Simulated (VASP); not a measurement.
Computed with revTPSS meta-GGA, VASP's PBE PAW potentials (set 64) (plane waves; VASP).

The input files of a VASP run:

POSCAR:
```
N atom
12.0
  1.0000000000   0.0000000000   0.0000000000
  0.0000000000   1.0416666667   0.0000000000
  0.0000000000   0.0000000000   1.0833333333
N
1
Cartesian
  0.0000000000   0.0000000000   0.0000000000
```

### INCAR
```
SYSTEM  =  N atom
PREC  =  Normal; ENCUT  =  520; LREAL  =  .False.
LASPH  =  .True.; ISYM  =  0
EDIFF  =  1E-6; NELM  =  200; ALGO  =  All
LMIXTAU  =  .True.
ISMEAR  =  0; SIGMA  =  0.01
METAGGA  =  RTPSS
ISPIN  =  2; MAGMOM  =  3; NUPDOWN  =  3
LWAVE  =  .False.; LCHARG  =  .False.; LORBIT  =  10
```

### KPOINTS
```
Automatic mesh
0
Gamma
1 1 1
0 0 0
```

POTCAR, in this order: N (PBE.64 set). Program: vasp_gam. Read from the step before: WAVECAR.

The resulting files:

File OUTCAR:
```
 ion  position               nearest neighbor table
   1  0.000  0.000  0.000-
 Subroutine IBZKPT returns following result:
 Found      1 irreducible k-points:

 Following reciprocal coordinates:
            Coordinates               Weight
  0.000000  0.000000  0.000000      1.000000
   k-points           NKPTS =      1   k-points in BZ     NKDIM =      1   number of bands    NBANDS=      8
   number of dos      NEDOS =    301   number of ions     NIONS =      1
   total plane-waves  NPLWV = 392000
   dimension x,y,z NGX =    70 NGY =   70 NGZ =   80
   dimension x,y,z NGXF=   140 NGYF=  140 NGZF=  160
   ions per type =               1
   PREC   = normal    normal or accurate (medium, high low for compatibility)
   ISTART =      1    job   : 0-new  1-cont  2-samecut
   ICHARG =      0    charge: 1-file 2-atom 10-const
   ISPIN  =      2    spin polarized calculation?
   LNONCOLLINEAR =      F non collinear calculations
   LSORBIT =      F    spin-orbit coupling
   INIWAV =      1    electr: 0-lowe 1-rand  2-diag
   ENCUT  =  520.0 eV  38.22 Ry    6.18 a.u.  22.31 23.24 24.17*2*pi/ulx,y,z
   NELM   =    200;   NELMIN=  2; NELMDL=  0     # of ELM steps
   EDIFF  = 0.1E-05   stopping-criterion for ELM
   LREAL  =      F    real-space projection
   NLSPLINE    = F    spline interpolate recip. space projectors
   LMAXMIX     =    2 max onsite mixed and CHGCAR
   VOSKOWN=      0    Vosko Wilk Nusair interpolation
   EDIFFG = 0.1E-04   stopping-criterion for IOM
   NSW    =      0    number of steps for IOM
   NBLOCK =      1;   KBLOCK =      1    inner block; outer block
   IBRION =     -1    ionic relax: 0-MD 1-quasi-New 2-CG
   NFREE  =      0    steps in history (QN), initial steepest desc. (CG)
   ISIF   =      2    stress and relaxation
   ISYM   =      0    0-nonsym 1-usesym 2-fastsym
   TEIN   =    0.0    initial temperature
   TEBEG  =    0.0;   TEEND  =   0.0 temperature during run
   SMASS  =  -3.00    Nose mass-parameter (am)
   PSTRESS=    0.0 pullay stress
   NELECT =       5.0000    total number of electrons
   EFERMI =   0.00;   METHOD = LEGACY
   ISMEAR =     0;   SIGMA  =   0.01  broadening in eV -4-tet -1-fermi 0-gaus
   IALGO  =     58    algorithm
   LDIAG  =      T    sub-space diagonalisation (order eigenvalues)
   IMIX   =      4    mixing-type and parameters
     AMIX     =   0.40;   BMIX     =  1.00
     AMIX_MAG =   1.60;   BMIX_MAG =  1.00
     AMIN     =   0.10
   METAGGA = RTPSS    functional components
   VOSKOWN =     0    Vosko Wilk Nusair interpolation
   LHFCALC =     F    Hartree Fock is set to
   LHFONE  =     F    Hartree Fock one center treatment
   AEXX    =    0.0000 exact exchange contribution
   IVDW    =     0    specifies the selected vdW correction
   LEPSILON=     F    determine dielectric tensor
   LRPA    =     F    only Hartree local field effects (RPA)
  energy-cutoff  :      520.00
  volume of cell :     1950.00
      direct lattice vectors                 reciprocal lattice vectors
    12.000000000  0.000000000  0.000000000     0.083333333  0.000000000  0.000000000
     0.000000000 12.500000000  0.000000000     0.000000000  0.080000000  0.000000000
     0.000000000  0.000000000 13.000000000     0.000000000  0.000000000  0.076923077
 k-point     1 :   0.0000 0.0000 0.0000  plane waves:   26244
 maximum number of plane-waves:     26244
```

File OSZICAR:
```
       N       E                     dE             d eps       ncg     rms           ort
SDA:   1    -0.478652286984E+01   -0.47865E+01    0.00000E+00     8   0.547E-01   0.000E+00
CGA:   2    -0.480747343677E+01   -0.20951E-01   -0.20925E-01     8   0.173E-01   0.209E-03
CGA:   3    -0.481091962621E+01   -0.34462E-02   -0.34468E-02     8   0.269E-02   0.357E-04
CGA:   4    -0.481176265721E+01   -0.84303E-03   -0.84246E-03     8   0.509E-03   0.983E-05
CGA:   5    -0.481188871464E+01   -0.12606E-03   -0.12629E-03     8   0.859E-04  -0.106E-04
CGA:   6    -0.481191323935E+01   -0.24525E-04   -0.24831E-04     8   0.173E-04  -0.455E-05
CGA:   7    -0.481191917960E+01   -0.59402E-05   -0.59344E-05     8   0.506E-05   0.739E-07
CGA:   8    -0.481192121333E+01   -0.20337E-05   -0.21629E-05     8   0.154E-05  -0.721E-06
SDA:   9    -0.481192167555E+01   -0.46222E-06   -0.63345E-06     8   0.727E-06  -0.791E-06
   1 F= -.48119217E+01 E0= -.48119217E+01  d E =-.234138E-25  mag=     3.0000
```

### OUTCAR
```
------------------------ aborting loop because EDIFF is reached ----------------------------------------
  FORCE on cell =-STRESS in cart. coord.  units (eV):
  Direction    XX          YY          ZZ          XY          YZ          ZX
  --------------------------------------------------------------------------------------
  Total       -0.0278229     -0.0274787     -0.0278101     -0.0000006     -0.0000492     -0.0000145
  in kB       -0.0228601     -0.0225773     -0.0228496     -0.0000005     -0.0000404     -0.0000119
  external PRESSURE =      -0.0227623 kB  Pullay stress =       0.0000000 kB
  volume of cell :     1950.00
      direct lattice vectors                 reciprocal lattice vectors
    12.000000000  0.000000000  0.000000000     0.083333333  0.000000000  0.000000000
     0.000000000 12.500000000  0.000000000     0.000000000  0.080000000  0.000000000
     0.000000000  0.000000000 13.000000000     0.000000000  0.000000000  0.076923077
 POSITION                                       TOTAL-FORCE (eV/Angst)
 -----------------------------------------------------------------------------------
      0.00000      0.00000      0.00000        -0.000000     -0.000000      0.000000
 -----------------------------------------------------------------------------------
    total drift:                               -0.000000     -0.000000      0.000000
  FREE ENERGIE OF THE ION-ELECTRON SYSTEM (eV)
  ---------------------------------------------------
  free  energy   TOTEN  =        -4.8119216755 eV

  energy  without entropy=       -4.8119216755  energy(sigma->0) =       -4.81192168

 total charge

# of ion       s       p       d       tot
------------------------------------------
    1        1.388   1.934   0.000   3.322

 magnetization (x)

# of ion       s       p       d       tot
------------------------------------------
    1        0.018   1.934   0.000   1.952
```
(Selected blocks of OUTCAR.)

The three unpaired 2p electrons (moment 3) are nitrogen's quartet ground state.

The cell is a free atom in a box.
